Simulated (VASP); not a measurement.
A VASP 6.6.1 single-point calculation on CaTiO3

INCAR

```
NSW = 0
LCHARG = .FALSE.
LWAVE = .FALSE.
ISMEAR = -1
ISIF = 2
NBANDS = 28
ENCUT = 80
GGA = PE
LREAL = .FALSE.
LASPH = .TRUE.
NELM = 65
IBRION = -1
SIGMA = 0.02
EDIFF = 1E-7
PREC = Accurate
```

KPOINTS

```
KPOINTS created by Atomic Simulation Environment
0
Gamma
6 6 6
0 0 0
```

POSCAR

```
Ca Ti O
 1.0000000000000000
     3.8520182937000000    0.0000000000000000    0.0000000000000000
     0.0000000000000000    3.8520182937000000    0.0000000000000000
     0.0000000000000000    0.0000000000000000    3.6979375619999999
 Ca  Ti  O
   1   1   3
Cartesian
  0.0000000000000000  0.0000000000000000  0.0000000000000000
  1.9260091468500000  1.9260091468500000  1.8489687810000000
  1.9260091468500000  1.9260091468500000  0.0000000000000000
  1.9260091468500000  0.0000000000000000  1.8489687810000000
  0.0000000000000000  1.9260091468500000  1.8489687810000000
```

The recommended PBE PAW datasets give the neutral cell 40 valence electrons.

Command

```
mpirun -np 1 vasp_std
```

OSZICAR

```
N       E                     dE             d eps       ncg     rms          rms(c)
DAV:   1     0.249111961050E+01    0.24911E+01   -0.61192E+03  2848   0.371E+02
DAV:   2    -0.662514872106E+02   -0.68743E+02   -0.67348E+02  2544   0.121E+02
DAV:   3    -0.672786283277E+02   -0.10271E+01   -0.10257E+01  2700   0.138E+01
DAV:   4    -0.672805035426E+02   -0.18752E-02   -0.18751E-02  2556   0.486E-01
DAV:   5    -0.672805098112E+02   -0.62686E-05   -0.62692E-05  2672   0.209E-02    0.943E+01
DAV:   6     0.451256543214E+01    0.71793E+02   -0.45636E+01  2624   0.416E+01    0.551E+01
DAV:   7     0.264198746309E+02    0.21907E+02   -0.31000E+01  2760   0.340E+01    0.110E+01
DAV:   8     0.264147427685E+02   -0.51319E-02   -0.13714E+00  2540   0.566E+00    0.203E+00
DAV:   9     0.265200768118E+02    0.10533E+00   -0.25785E-01  2580   0.285E+00    0.964E-01
DAV:  10     0.265206735634E+02    0.59675E-03   -0.65025E-03  2588   0.439E-01    0.129E-01
DAV:  11     0.265204421958E+02   -0.23137E-03   -0.10776E-03  2600   0.197E-01    0.446E-02
DAV:  12     0.265204464283E+02    0.42326E-05   -0.22054E-05  2556   0.230E-02    0.170E-02
DAV:  13     0.265204480955E+02    0.16672E-05   -0.57155E-06  2588   0.125E-02    0.399E-03
DAV:  14     0.265204479974E+02   -0.98129E-07   -0.41696E-07  2460   0.323E-03
   1 F= 0.26520448E+02 E0= 0.26521504E+02  d E =-.211224E-02
```

From OUTCAR

```
k-points           NKPTS =     40   k-points in BZ     NKDIM =     40   number of bands    NBANDS=     28

   NELECT =      40.0000    total number of electrons

   dimension x,y,z NGX =    12 NGY =   12 NGZ =   12
   dimension x,y,z NGXF=    24 NGYF=   24 NGZF=   24

  energy-cutoff  :       80.00
  volume of cell :       54.87
      direct lattice vectors                 reciprocal lattice vectors
     3.852018294  0.000000000  0.000000000     0.259604167  0.000000000  0.000000000
     0.000000000  3.852018294  0.000000000     0.000000000  0.259604167  0.000000000
     0.000000000  0.000000000  3.697937562     0.000000000  0.000000000  0.270421007

 k-points in reciprocal lattice and weights: KPOINTS created by Atomic Simulation Env
   0.00000000  0.00000000  0.00000000       0.005
   0.16666667  0.00000000  0.00000000       0.019
   0.33333333  0.00000000  0.00000000       0.019
   0.50000000  0.00000000  0.00000000       0.009
   0.16666667  0.16666667  0.00000000       0.019
   0.33333333  0.16666667  0.00000000       0.037
   0.50000000  0.16666667  0.00000000       0.019
   0.33333333  0.33333333  0.00000000       0.019
   ...

 E-fermi :  10.2467

 k-point     1 :       0.0000    0.0000    0.0000
  band No.  band energies     occupation
      1     -65.6831      2.00000
      2     -40.0609      2.00000
      3     -27.4907      2.00000
      4     -25.3855      2.00000
      5     -25.3855      2.00000
      6     -18.6176      2.00000
      7     -18.3213      2.00000
      8     -18.0333      2.00000
      9     -11.2885      2.00000
     10     -10.2564      2.00000
     11     -10.2564      2.00000
     12       2.0063      2.00000
     13       2.2731      2.00000
     14       2.2731      2.00000
     15       7.1652      2.00000
     16       7.3792      2.00000
     17       7.3792      2.00000
     18      10.3109      0.07750
     19      10.3784      0.00276
     20      10.3784      0.00276
     21      11.1160      0.00000
     22      11.1160      0.00000
     23      11.5781      0.00000
     24      13.8494      0.00000
     25      14.0635      0.00000
     26      14.7618      0.00000
     27      15.3646      0.00000
     28      15.6908      0.00000

 k-point     2 :       0.1667    0.0000    0.0000
  band No.  band energies     occupation
      1     -65.8431      2.00000
      2     -40.1431      2.00000
      3     -28.8485      2.00000
      4     -28.4866      2.00000
      5     -26.9309      2.00000
      6     -18.6693      2.00000
      7     -18.3383      2.00000
      8     -18.2225      2.00000
      9     -11.5470      2.00000
     10     -10.8465      2.00000
     11     -10.5245      2.00000
     12       2.1195      2.00000
     13       2.3122      2.00000
     14       2.3590      2.00000
     15       5.9226      2.00000
     16       6.5906      2.00000
     17       6.7973      2.00000
     18       7.0578      2.00000
     19       8.1962      2.00000
     20       8.3772      2.00000
     21      10.8759      0.00000
     22      11.2362      0.00000
     23      11.3546      0.00000
     24      12.6548      0.00000
     25      15.0728      0.00000
     26      15.2519      0.00000
     27      15.8183      0.00000
     28      16.3217      0.00000

 ...

  Total     -552.2977257   -552.2977257   -550.1460142      0.0000000     -0.0000000      0.0000000
  in kB   -16126.7770257 -16126.7770257 -16063.9482818      0.0000000     -0.0000000      0.0000000
  external PRESSURE =  -16105.8341111 kB  Pullay stress =       0.0000000 kB

 POSITION                                       TOTAL-FORCE (eV/Angst)
 -----------------------------------------------------------------------------------
      0.00000      0.00000      0.00000         0.000000      0.000000      0.000000
      1.92601      1.92601      1.84897         0.000000      0.000000      0.000000
      1.92601      1.92601      0.00000         0.000000      0.000000      0.000000
      1.92601      0.00000      1.84897         0.000000      0.000000      0.000000
      0.00000      1.92601      1.84897         0.000000      0.000000      0.000000
 -----------------------------------------------------------------------------------
    total drift:                                0.000000     -0.000000      0.000000

  FREE ENERGIE OF THE ION-ELECTRON SYSTEM (eV)
  ---------------------------------------------------
  free  energy   TOTEN  =        26.5204479974 eV

  energy  without entropy=       26.5225602418  energy(sigma->0) =       26.52150412
```

It converged. Results: gap between bands v and c on the k mesh -0.34 eV (bands overlap: a metal); least direct gap on the k mesh 0.74 eV; pressure -1610.6 GPa. Band v is the last that the valence electrons fill when counted band by band, and c is the next.

These settings aren't sound, so the numbers aren't properties of the crystal.

The fault: cutoff far too low.

On sound settings PBE gives a gap of 1.91 eV on its mesh and a pressure of 14.1 GPa for the intended cell. This run's energy (σ→0) differs from it by 13282 meV an atom.

The run took about 5.9 s on one core of a shared host (Intel Xeon Platinum 8488C) and held 0.11 GiB at most.
